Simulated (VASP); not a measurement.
Here is the system:

```
CELL_PARAMETERS angstrom
      4.20246     0.00000     0.00000
     -2.10123     3.63944     0.00000
      0.00000     0.00000    32.24068
ATOMIC_POSITIONS crystal
  Al 0.00000 0.00000 0.26054
  Al 0.66667 0.33333 0.36697
  Al 0.33333 0.66667 0.31375
  Al 0.33333 0.66667 0.47339
  Al 0.00000 0.00000 0.42018
  Al 0.00000 0.00000 0.57982
  Al 0.66667 0.33333 0.52661
  Al 0.66667 0.33333 0.68625
  Al 0.33333 0.66667 0.63303
  Al 0.00000 0.00000 0.73946
  Pt 0.66667 0.33333 0.28714
  Pt 0.33333 0.66667 0.39357
  Pt 0.00000 0.00000 0.50000
  Pt 0.66667 0.33333 0.60643
  Pt 0.33333 0.66667 0.71286
```

Calculation: PBE GGA, VASP's PBE PAW potentials (set 64) (plane waves; VASP 6.6.1). Numerical set-up: PREC = Normal, EDIFF = 1E-5, 400 eV cut-off, 8×8×1 Γ-centred mesh, first-order Methfessel-Paxton smearing of 0.10 eV, potentials Al Pt.

Question: The ions are relaxed. Which structure does the run end with?

Answer: 
```
CELL_PARAMETERS angstrom
      4.20246     0.00000     0.00000
     -2.10123     3.63944     0.00000
      0.00000     0.00000    32.24068
ATOMIC_POSITIONS crystal
  Al 0.00000 0.00000 0.26968
  Al 0.66667 0.33333 0.36699
  Al 0.33333 0.66667 0.31359
  Al 0.33333 0.66667 0.47340
  Al 0.00000 0.00000 0.42066
  Al 0.00000 0.00000 0.57934
  Al 0.66667 0.33333 0.52660
  Al 0.66667 0.33333 0.68641
  Al 0.33333 0.66667 0.63301
  Al 0.00000 0.00000 0.73032
  Pt 0.66667 0.33333 0.28842
  Pt 0.33333 0.66667 0.39305
  Pt 0.00000 0.00000 0.50000
  Pt 0.66667 0.33333 0.60695
  Pt 0.33333 0.66667 0.71158
```

Question: How much energy does the relaxation gain?

Answer: The energy (σ→0) changes by -12.4 meV/atom, in 15 ionic steps.

The cell is a thin slab with vacuum, built from PtAl2 (fluorite): (111) face.
